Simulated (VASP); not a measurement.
Consider the following.

```
CELL_PARAMETERS angstrom
      1.86000    -3.22161     0.00000
      1.86000     3.22161     0.00000
      0.00000     0.00000     5.70000
ATOMIC_POSITIONS crystal
  Mn 0.00000 0.00000 0.50000
  Mn 0.00000 0.00000 0.00000
  As 0.33333 0.66667 0.25000
  As 0.66667 0.33333 0.75000
```
Starting moments (μB, in the order of the record's atoms Mn Mn As As): 3.6 3.6 0.0 0.0.

All values below come from PBE GGA + U (Dudarev), VASP's PBE PAW potentials (set 64) (plane waves; VASP). Numerical set-up: 400 eV cut-off, 9×9×5 Γ-centred mesh, first-order Methfessel-Paxton smearing of 0.10 eV, potentials Mn_pv As, U − J: Mn 1.00 eV.

The moments were started parallel, and other spin orders were not tried in this run.

Give the stress tensor in GPa (positive for a compressed cell).

```
1.55  0.00  0.00
0.00  1.55  0.00
0.00  0.00  0.27
```
The pressure is its mean diagonal, 1.13 GPa.

The compound is MnAs in the NiAs type structure. The cell was not relaxed at this level. The run is one of a series of settings (LDAU = .TRUE., LDAUJ = 0 0, LDAUL = 2 -1, LDAUTYPE = 2, LDAUU = 1.0 0 against the base run), some of them coarse on purpose.
